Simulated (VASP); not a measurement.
OSZICAR of a VASP run on K2O (antifluorite):

**OSZICAR**
```
       N       E                     dE             d eps       ncg     rms          rms(c)
DAV:   1     0.172301368660E+03    0.17230E+03   -0.12055E+04   928   0.140E+03
DAV:   2    -0.480804172241E+01   -0.17711E+03   -0.17519E+03  1160   0.378E+02
DAV:   3    -0.146553694830E+02   -0.98473E+01   -0.98307E+01  1720   0.732E+01
DAV:   4    -0.147611898195E+02   -0.10582E+00   -0.10580E+00  1352   0.738E+00
DAV:   5    -0.147637304008E+02   -0.25406E-02   -0.25406E-02  1480   0.731E-01    0.101E+01
DAV:   6    -0.110231417025E+02    0.37406E+01   -0.31421E+01   928   0.237E+01    0.877E+00
DAV:   7    -0.107638239749E+02    0.25932E+00   -0.25825E+00  1024   0.890E+00    0.489E+00
DAV:   8    -0.106615973041E+02    0.10223E+00   -0.49324E-01  1224   0.513E+00    0.554E-01
DAV:   9    -0.106581028959E+02    0.34944E-02   -0.49300E-02  1224   0.148E+00    0.272E-01
DAV:  10    -0.106597298738E+02   -0.16270E-02   -0.35391E-03  1192   0.386E-01    0.994E-02
DAV:  11    -0.106606988300E+02   -0.96896E-03   -0.12606E-03   984   0.203E-01    0.865E-02
DAV:  12    -0.106607392714E+02   -0.40441E-04   -0.86193E-05  1432   0.753E-02    0.117E-02
DAV:  13    -0.106607494316E+02   -0.10160E-04   -0.42795E-05   984   0.384E-02    0.847E-03
DAV:  14    -0.106607491196E+02    0.31199E-06   -0.85592E-06  1120   0.188E-02    0.138E-03
DAV:  15    -0.106607492297E+02   -0.11012E-06   -0.51993E-07  1264   0.524E-03    0.139E-03
DAV:  16    -0.106607492676E+02   -0.37915E-07   -0.28777E-07   928   0.231E-03
   1 F= -.10660749E+02 E0= -.10660749E+02  d E =0.000000E+00
```

Which electronic solver shows in the log?

It is blocked Davidson (ALGO = Normal, or the opening steps of other solvers). The INCAR had ALGO = Normal.

Can the final energy be trusted as converged?

The calculation finished and met its thresholds. It stopped with EDIFF = 1E-7, NELM = 100 (PBEsol GGA, plane waves, VASP's PBE PAW potentials (set 64)).

The compound is K2O in the antifluorite structure. It was relaxed first.
